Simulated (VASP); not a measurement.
A convergence study with VASP on NaI (rock salt): a few settings are varied, all else stays as given below, so the limit is that of these other settings. The cell's lengths are 1 % over those of the tabulated start and one atom is moved, so it is off equilibrium.

```xyz
2
Lattice="0.0000 3.2673 3.2673 3.2673 0.0000 3.2673 3.2673 3.2673 0.0000" Properties=species:S:1:pos:R:3 pbc="T T T"
Na     0.0000     0.0000     0.0000
I      3.3280     3.2673     3.2674
```

Computed with PBE GGA, VASP's PBE PAW potentials (set 64) (plane waves; VASP 6.6.1). The last row used: 900 eV cut-off, 6×6×6 Γ-centred mesh, Gaussian smearing of 0.050 eV, potentials Na_sv I.

Unless said otherwise, spin-orbit coupling is left out, though it shifts the bands of the heavy elements here. Gaps are read on the run's mesh, which can miss a band edge. Energies of different potentials or hybrids have different zeros.

```tsv
setting	E (eV/atom)	pressure (GPa)	gap on the mesh (eV)	plane waves
ENCUT = 300, POTCAR Na_pv I	?	?	?	869
ENCUT = 400, POTCAR Na_pv I	-2.6929	-0.11	3.566	1303
ENCUT = 520, POTCAR Na_pv I	-2.6930	-0.01	3.567	1895
ENCUT = 700, POTCAR Na_pv I	-2.6929	-0.01	3.567	2954
ENCUT = 900, POTCAR Na_pv I	-2.6930	0.00	3.568	4314
ENCUT = 300, POTCAR Na I	-2.7006	-0.20	3.559	869
ENCUT = 400, POTCAR Na I	-2.7006	-0.20	3.560	1303
ENCUT = 520, POTCAR Na I	-2.7006	-0.19	3.559	1895
ENCUT = 700, POTCAR Na I	-2.7006	-0.19	3.560	2954
ENCUT = 900, POTCAR Na I	-2.7006	-0.19	3.560	4314
ENCUT = 300, POTCAR Na_sv I	?	?	?	869
ENCUT = 400, POTCAR Na_sv I	-1.7071	-83.46	3.680	1303
ENCUT = 520, POTCAR Na_sv I	-2.6416	-15.91	3.583	1895
ENCUT = 700, POTCAR Na_sv I	-2.6952	-0.47	3.568	2954
ENCUT = 900, POTCAR Na_sv I	-2.6951	-0.19	3.568	4314
```

Problem. What belongs in the gaps?

Solution. 
- ENCUT = 300, POTCAR Na_sv I, E (eV/atom): 6.3730
- ENCUT = 300, POTCAR Na_sv I, pressure (GPa): -319.95
- ENCUT = 300, POTCAR Na_sv I, gap on the mesh (eV): 3.643
- ENCUT = 300, POTCAR Na_pv I, E (eV/atom): -2.6933
- ENCUT = 300, POTCAR Na_pv I, pressure (GPa): -0.04
- ENCUT = 300, POTCAR Na_pv I, gap on the mesh (eV): 3.565

Left out are rungs that failed or repeat a setting and relaxations that didn't move; long series are thinned to 24 rows.

The compound is NaI in the rock salt structure. The cell was not relaxed at this level, it is distorted from the ideal structure.
